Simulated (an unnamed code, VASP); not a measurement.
Two plane-wave programs on YbPb3

```
CELL_PARAMETERS angstrom
4.79681 0.03284 0.07663
0.03284 4.87096 0.00396
0.07663 0.00396 4.88898
ATOMIC_POSITIONS crystal
Pb 0.93405 0.47311 0.51770
Pb 0.50687 0.95688 0.50667
Pb 0.45939 0.52393 0.93341
Yb 0.10802 0.10718 0.97749
```

Alike in both runs: task single point; functional r2SCAN; k mesh 4 × 4 × 4; occupations tetrahedron; no spin polarisation.

|  | VASP | unnamed code |
| --- | --- | --- |
| version | VASP 6.6.1 | unnamed code |
| potentials or method | VASP PAW PBE potentials, release 64 (Pb_d, Yb), cutoff 520 eV | PAW plane waves |
| valence electrons in the cell | 66 | 66 |

|  | VASP | unnamed code | unnamed code less VASP |
| --- | --- | --- | --- |
| pressure (GPa) | 7.9 | 8.0 | +0.04 |
| traceless stress, the component that is largest in VASP (GPa) | 3.86 | 3.82 | -0.044 |
| rms of the force components (eV/Å) | 1.440 | 1.435 | -0.0051 |

VASP's potentials were made for PBE, not for r2SCAN. Atom by atom the forces differ by 0.010 eV/Å (rms over components). The unnamed code's warnings: band table not solved further, product built on unsolved table, tetrahedron derivatives may miss energy slope.

Neither program's run includes spin-orbit coupling.
